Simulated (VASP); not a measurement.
OSZICAR of a VASP run on CoPt (L1_0):

OSZICAR:
```
       N       E                     dE             d eps       ncg     rms          rms(c)
DAV:   1     0.101788373899E+03    0.10179E+03   -0.88530E+03  7910   0.150E+03
DAV:   2    -0.129033220708E+02   -0.11469E+03   -0.10627E+03  8338   0.288E+02
DAV:   3    -0.172064675523E+02   -0.43031E+01   -0.41281E+01  9066   0.678E+01
DAV:   4    -0.172626771821E+02   -0.56210E-01   -0.56135E-01  9384   0.669E+00
DAV:   5    -0.172642873915E+02   -0.16102E-02   -0.16102E-02  9632   0.123E+00    0.168E+01
DAV:   6    -0.191504464078E+02   -0.18862E+01   -0.16864E+01  8140   0.100E+02    0.241E+01
DAV:   7    -0.157638805267E+02    0.33866E+01   -0.10038E+01  9896   0.951E+01    0.787E+00
DAV:   8    -0.157079981551E+02    0.55882E-01   -0.45220E-01  9168   0.939E+00    0.359E+00
DAV:   9    -0.156453035589E+02    0.62695E-01   -0.11368E-01 10820   0.816E+00    0.799E-01
DAV:  10    -0.156439604594E+02    0.13431E-02   -0.99623E-03 10074   0.118E+00    0.410E-01
DAV:  11    -0.156432913252E+02    0.66913E-03   -0.12590E-03 11302   0.815E-01    0.190E-01
DAV:  12    -0.156430599204E+02    0.23140E-03   -0.13850E-04 11240   0.278E-01    0.679E-02
DAV:  13    -0.156430552559E+02    0.46645E-05   -0.24830E-05 11140   0.629E-02    0.308E-02
DAV:  14    -0.156430562539E+02   -0.99795E-06   -0.19898E-06  4924   0.217E-02
   1 F= -.15643056E+02 E0= -.15643157E+02  d E =-.156431E+02  mag=     2.1866
       N       E                     dE             d eps       ncg     rms          rms(c)
DAV:   1    -0.212152097124E+02   -0.55722E+01   -0.10178E+02  8254   0.143E+02    0.249E+01
DAV:   2    -0.170997238452E+02    0.41155E+01   -0.19865E+01  8628   0.928E+01    0.132E+01
DAV:   3    -0.177993807150E+02   -0.69966E+00   -0.24549E+01  9664   0.124E+02    0.181E+01
DAV:   4    -0.154647479762E+02    0.23346E+01   -0.38102E+00  9180   0.398E+01    0.506E+00
DAV:   5    -0.153770298502E+02    0.87718E-01   -0.22835E-01 11786   0.689E+00    0.281E+00
DAV:   6    -0.153728141262E+02    0.42157E-02   -0.12483E-02 10744   0.203E+00    0.208E+00
DAV:   7    -0.153931032720E+02   -0.20289E-01   -0.17466E-02 10000   0.301E+00    0.134E+00
DAV:   8    -0.153991601784E+02   -0.60569E-02   -0.21436E-02  9784   0.343E+00    0.760E-01
DAV:   9    -0.153969099630E+02    0.22502E-02   -0.32654E-03 11810   0.112E+00    0.449E-01
DAV:  10    -0.153956796699E+02    0.12303E-02   -0.93151E-04 11496   0.700E-01    0.167E-01
DAV:  11    -0.153955531132E+02    0.12656E-03   -0.21929E-04 11890   0.325E-01    0.739E-02
DAV:  12    -0.153956072891E+02   -0.54176E-04   -0.59210E-05 10676   0.195E-01    0.353E-02
DAV:  13    -0.153956148526E+02   -0.75634E-05   -0.19697E-05  9836   0.103E-01    0.138E-02
DAV:  14    -0.153956133260E+02    0.15265E-05   -0.60716E-06  9050   0.540E-02    0.747E-03
DAV:  15    -0.153956138454E+02   -0.51941E-06   -0.59935E-07  4088   0.172E-02
   2 F= -.15395614E+02 E0= -.15395551E+02  d E =0.247442E+00  mag=     1.3314
       N       E                     dE             d eps       ncg     rms          rms(c)
DAV:   1    -0.184545538103E+02   -0.30589E+01   -0.48919E+01  8080   0.108E+02    0.124E+01
DAV:   2    -0.168760917712E+02    0.15785E+01   -0.12909E+01  8662   0.760E+01    0.106E+01
DAV:   3    -0.163337518293E+02    0.54234E+00   -0.63820E+00  9136   0.622E+01    0.118E+01
DAV:   4    -0.157399407113E+02    0.59381E+00   -0.13246E+00  9772   0.337E+01    0.403E+00
DAV:   5    -0.157359258437E+02    0.40149E-02   -0.47549E-02  8472   0.285E+00    0.290E+00
DAV:   6    -0.157182771948E+02    0.17649E-01   -0.16449E-02  9872   0.162E+00    0.613E-01
DAV:   7    -0.157176866437E+02    0.59055E-03   -0.33918E-03 10260   0.137E+00    0.228E-01
DAV:   8    -0.157177271772E+02   -0.40533E-04   -0.20515E-04 11388   0.195E-01    0.927E-02
DAV:   9    -0.157177355612E+02   -0.83840E-05   -0.37309E-05 10696   0.116E-01    0.332E-02
DAV:  10    -0.157177290645E+02    0.64967E-05   -0.37114E-06  5798   0.348E-02    0.112E-02
DAV:  11    -0.157177292559E+02   -0.19132E-06   -0.43102E-06  4512   0.191E-02
   3 F= -.15717729E+02 E0= -.15717402E+02  d E =-.746730E-01  mag=     2.0589
       N       E                     dE             d eps       ncg     rms          rms(c)
DAV:   1    -0.157186448305E+02   -0.91577E-03   -0.13573E-02  8098   0.174E+00    0.221E-01
DAV:   2    -0.157181947348E+02    0.45010E-03   -0.33353E-03  8584   0.133E+00    0.207E-01
DAV:   3    -0.157180282050E+02    0.16653E-03   -0.20117E-03  9420   0.135E+00    0.183E-01
DAV:   4    -0.157178592695E+02    0.16894E-03   -0.25336E-04  9600   0.476E-01    0.512E-02
DAV:   5    -0.157178517234E+02    0.75461E-05   -0.10803E-05 11124   0.444E-02    0.293E-02
DAV:   6    -0.157178479408E+02    0.37827E-05   -0.48787E-06  9410   0.460E-02    0.473E-03
DAV:   7    -0.157178479415E+02   -0.71350E-09   -0.59276E-07  4080   0.138E-02
   4 F= -.15717848E+02 E0= -.15717518E+02  d E =-.747917E-01  mag=     2.0509
       N       E                     dE             d eps       ncg     rms          rms(c)
DAV:   1    -0.157181262481E+02   -0.27831E-03   -0.49502E-03  8098   0.105E+00    0.134E-01
DAV:   2    -0.157179624500E+02    0.16380E-03   -0.12102E-03  8584   0.799E-01    0.124E-01
DAV:   3    -0.157179027022E+02    0.59748E-04   -0.72776E-04  9426   0.813E-01    0.110E-01
DAV:   4    -0.157178415714E+02    0.61131E-04   -0.92245E-05  9632   0.287E-01    0.307E-02
DAV:   5    -0.157178388820E+02    0.26894E-05   -0.37355E-06  7974   0.267E-02    0.176E-02
DAV:   6    -0.157178375638E+02    0.13183E-05   -0.16523E-06  5854   0.268E-02    0.296E-03
DAV:   7    -0.157178375976E+02   -0.33884E-07   -0.52061E-07  4010   0.134E-02
   5 F= -.15717838E+02 E0= -.15717507E+02  d E =-.747813E-01  mag=     2.0459
       N       E                     dE             d eps       ncg     rms          rms(c)
DAV:   1    -0.157186116116E+02   -0.77405E-03   -0.19079E-02  8518   0.176E+00    0.225E-01
DAV:   2    -0.157187227765E+02   -0.11116E-03   -0.41553E-03  8978   0.180E+00    0.329E-01
DAV:   3    -0.157179704852E+02    0.75229E-03   -0.23737E-03  9374   0.147E+00    0.102E-01
DAV:   4    -0.157179205075E+02    0.49978E-04   -0.12694E-04 10564   0.182E-01    0.468E-02
DAV:   5    -0.157179076944E+02    0.12813E-04   -0.13116E-05 11144   0.683E-02    0.226E-02
DAV:   6    -0.157179060491E+02    0.16453E-05   -0.28274E-06  6184   0.213E-02    0.811E-03
DAV:   7    -0.157179059053E+02    0.14381E-06   -0.78801E-07  4070   0.165E-02
   6 F= -.15717906E+02 E0= -.15717578E+02  d E =-.683076E-04  mag=     2.0552
       N       E                     dE             d eps       ncg     rms          rms(c)
DAV:   1    -0.157179064210E+02   -0.37195E-06   -0.57030E-06  8122   0.325E-02    0.432E-03
DAV:   2    -0.157179063964E+02    0.24603E-07   -0.11205E-06  3950   0.304E-02
   7 F= -.15717906E+02 E0= -.15717579E+02  d E =-.687988E-04  mag=     2.0551
       N       E                     dE             d eps       ncg     rms          rms(c)
DAV:   1    -0.157180424205E+02   -0.13600E-03   -0.30811E-03  8320   0.628E-01    0.721E-02
DAV:   2    -0.157179410121E+02    0.10141E-03   -0.23295E-04  9358   0.197E-01    0.299E-02
DAV:   3    -0.157179353524E+02    0.56597E-05   -0.95635E-06  9792   0.398E-02    0.165E-02
DAV:   4    -0.157179338631E+02    0.14892E-05   -0.79894E-07  4622   0.136E-02    0.898E-03
DAV:   5    -0.157179334149E+02    0.44824E-06   -0.79409E-07  4190   0.219E-02
   8 F= -.15717933E+02 E0= -.15717607E+02  d E =-.270185E-04  mag=     2.0538
       N       E                     dE             d eps       ncg     rms          rms(c)
DAV:   1    -0.157179340187E+02   -0.15558E-06   -0.50836E-06  8200   0.415E-02    0.453E-03
DAV:   2    -0.157179339606E+02    0.58106E-07   -0.87547E-07  3932   0.265E-02
   9 F= -.15717934E+02 E0= -.15717608E+02  d E =-.275642E-04  mag=     2.0537
```

### Question
Which electronic solver shows in the log?

### Answer
It is blocked Davidson (ALGO = Normal, or the opening steps of other solvers). The INCAR had ALGO = Normal.

### Question
How was spin treated?

### Answer
Collinear spin (ISPIN = 2): the summary line carries one mag value, 2.05 μB in the cell.

### Question
Can the final energy be trusted as converged?

### Answer
The calculation finished and met its thresholds. It stopped with EDIFF = 1E-6, NELM = 100, NSW = 60 and EDIFFG = -0.01 after 9 ionic steps (LDA (Ceperley-Alder, Perdew-Zunger), plane waves, VASP's LDA PAW potentials (set 64)). Energy and stress use the plane-wave basis of the starting cell.

The compound is CoPt in the L1_0 structure. This run relaxes it. Symmetry was kept, so distortions that lower it aren't found.
